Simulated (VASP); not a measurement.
Calculation: PBE GGA, VASP's PBE PAW potentials (set 64) (plane waves; VASP).

A VASP calculation is set up with these files.

KPOINTS:
```
Automatic mesh
0
Gamma
7 7 7
0 0 0
```

### INCAR
```
LASPH = .TRUE.
LREAL = .FALSE.
ALGO = Normal
LCHARG = .FALSE.
ISMEAR = 0   # Gaussian
NSW = 60
NELM = 100
SIGMA = 0.05   # width (eV)
SYSTEM = InP
IBRION = 2   # conjugate gradients
ENCUT = 480
LWAVE = .FALSE.
PREC = Accurate
ISIF = 3   # ions, shape and volume
LMAXMIX = 4
EDIFFG = -0.01
EDIFF = 1E-6
GGA = PE
```

POSCAR:
```
InP
1.0
  0.0000000000   2.9350000000   2.9350000000
  2.9350000000   0.0000000000   2.9350000000
  2.9350000000   2.9350000000   0.0000000000
In P
1 1
direct
  0.0000000000   0.0000000000   0.0000000000
  0.2500000000   0.2500000000   0.2500000000
```

POTCAR, in this order: In P (PBE.64 set). Program: vasp_std.

Energy and stress use the plane-wave basis of the starting cell. Unless said otherwise, spin-orbit coupling is left out, though it shifts the bands of the heavy elements here.

Predict the energy per atom (σ→0), volume per atom, band gap (on the k-mesh).

```yaml
energy per atom (σ→0): -4.170 eV/atom
band gap (on the k-mesh): 0.38 eV
volume_per_atom: 27.00 Å³/atom
```

### OSZICAR
```
...
       N       E                     dE             d eps       ncg     rms          rms(c)
DAV:   1    -0.836162086456E+01   -0.37899E-01   -0.55777E-01   328   0.414E+00    0.834E-01
DAV:   2    -0.834332811734E+01    0.18293E-01   -0.50654E-02   352   0.110E+00    0.412E-01
DAV:   3    -0.833999528813E+01    0.33328E-02   -0.11480E-02   368   0.548E-01    0.132E-01
DAV:   4    -0.833957884349E+01    0.41644E-03   -0.47258E-04   368   0.122E-01    0.813E-02
DAV:   5    -0.833947733921E+01    0.10150E-03   -0.24549E-04   336   0.810E-02    0.500E-02
DAV:   6    -0.833947814354E+01   -0.80433E-06   -0.44149E-06   384   0.165E-02
   3 F= -.83394781E+01 E0= -.83394781E+01  d E =-.471194E-01
```

The compound is InP in the zinc blende structure. This run relaxes it. Symmetry was kept, so distortions that lower it aren't found.
